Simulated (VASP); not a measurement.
A cell of Na₂S (antifluorite) near equilibrium:

```xyz
3
Lattice="0.0000 3.2760 3.2760 3.2760 0.0000 3.2760 3.2760 3.2760 0.0000" Properties=species:S:1:pos:R:3 pbc="T T T"
Na     1.6380     1.6380     1.6380
Na     4.9141     4.9141     4.9141
S      0.0000     0.0000     0.0000
```

These are PBE GGA, VASP's PBE PAW potentials (set 64) (plane waves; VASP 6.6.1) values and carry that method's errors.

| run | ΔE (meV/atom) | σxx | σyy | σzz | largest shear component, with its sign (GPa) | largest force (eV/Å) | gap (eV) |
|---|---|---|---|---|---|---|---|
| as it is | 0.0 | 0.18 | 0.18 | 0.18 | 0.00 | 0.000 | 2.47 |
| after one change | 3.6 | 0.23 | 0.23 | 0.25 | 0.31 | 0.216 | 2.43 |
Stress is in GPa, positive when the cell is compressed; gaps are those on the k-mesh, and 0.00 means metallic.

Question: Name the change that produced these shifts.
A) uniaxial strain of -4.0 % along x
B) atom 2 (Na) moved by 0.100 Å along z
C) uniaxial strain of +1.5 % along y

Answer: B, atom 2 (Na) moved by 0.100 Å along z

The compound is Na2S in the antifluorite structure.
